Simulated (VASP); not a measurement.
Output of a VASP run:

File OSZICAR:
```
       N       E                     dE             d eps       ncg     rms          rms(c)
DAV:   1    -0.267754700076E+02   -0.26775E+02   -0.26478E-03  1228   0.568E-01    0.213E-03
DAV:   2    -0.267754741873E+02   -0.41797E-05   -0.40867E-06  1026   0.151E-02    0.917E-04
DAV:   3    -0.267754704704E+02    0.37169E-05   -0.39273E-06   841   0.103E-02    0.580E-04
DAV:   4    -0.267754696079E+02    0.86248E-06   -0.23760E-06   860   0.858E-03
   1 F= -.26775470E+02 E0= -.26775470E+02  d E =-.539173E-29
```

OUTCAR:
```
------------------------ aborting loop because EDIFF is reached ----------------------------------------
  FORCE on cell =-STRESS in cart. coord.  units (eV):
  Direction    XX          YY          ZZ          XY          YZ          ZX
  --------------------------------------------------------------------------------------
  Total       -0.2521751     -0.2521752     -0.2626078      0.0000000      0.0000000      0.0000000
  in kB       -1.5977250     -1.5977255     -1.6638240      0.0000000      0.0000000      0.0000000
  external PRESSURE =      -1.6197582 kB  Pullay stress =       0.0000000 kB
  volume of cell :      252.88
      direct lattice vectors                 reciprocal lattice vectors
     3.330634207  0.000000000  0.000000000     0.300243118  0.173345421  0.000000000
    -1.665317104  2.884414242  0.000000000     0.000000000  0.346690841  0.000000000
     0.000000000  0.000000000 26.322443852     0.000000000  0.000000000  0.037990394
  FREE ENERGIE OF THE ION-ELECTRON SYSTEM (eV)
  ---------------------------------------------------
  free  energy   TOTEN  =       -26.7754696079 eV

  energy  without entropy=      -26.7754696079  energy(sigma->0) =      -26.77546961

 total charge

# of ion       s       p       d       tot
------------------------------------------
    1        2.267   6.171   3.929  12.367
    2        2.267   6.171   3.929  12.367
    3        1.486   2.327   0.058   3.871
    4        1.485   2.329   0.057   3.872
    5        1.485   2.329   0.057   3.872
    6        1.486   2.327   0.058   3.871
--------------------------------------------------
tot         10.477  21.653   8.090  40.220
```
(Selected blocks of OUTCAR.)

File POSCAR:
```
MoSe2 bilayer
1
    3.3306342069    -0.0000000000    -0.0000000000
   -1.6653171035     2.8844142424     0.0000000000
   -0.0000000000     0.0000000000    26.3224438524
Mo Se
2 4
Direct
  0.6666670000   0.3333330000   0.3746510772
  0.3333330000   0.6666670000   0.6253489228
  0.3333330000   0.6666670000   0.4384465336
  0.3333330000   0.6666670000   0.3109480133
  0.6666670000   0.3333330000   0.6890519867
  0.6666670000   0.3333330000   0.5615534664
```

Question: Write an INCAR and KPOINTS that could have produced this output.

Answer: Several could match; the one computed here: the input of the run itself, optB88-vdW, plane waves, VASP's PBE PAW potentials (set 64).

### INCAR
```
AGGAC=0.0
ALGO=Normal
EDIFF=1E-6
ENCUT=400
GGA=BO
ISMEAR=0
LASPH=.True.
LCHARG=.False.
LMAXMIX=4
LORBIT=11
LREAL=.False.
LUSE_VDW=.True.
LVHAR=.True.
LWAVE=.False.
NELM=100
NELMIN=4
PARAM1=0.1833333333
PARAM2=0.22
PREC=Normal
SIGMA=0.05
SYSTEM=MoSe2 bilayer
```

KPOINTS:
```
kpoints
0
gamma
12 12 1
0 0 0
```

POTCAR, in this order: Mo_sv Se (PBE.64 set). Program: vasp_std. Read from the step before: WAVECAR.

The cell is a sheet with vacuum, built from MoSe2 (2H layered).
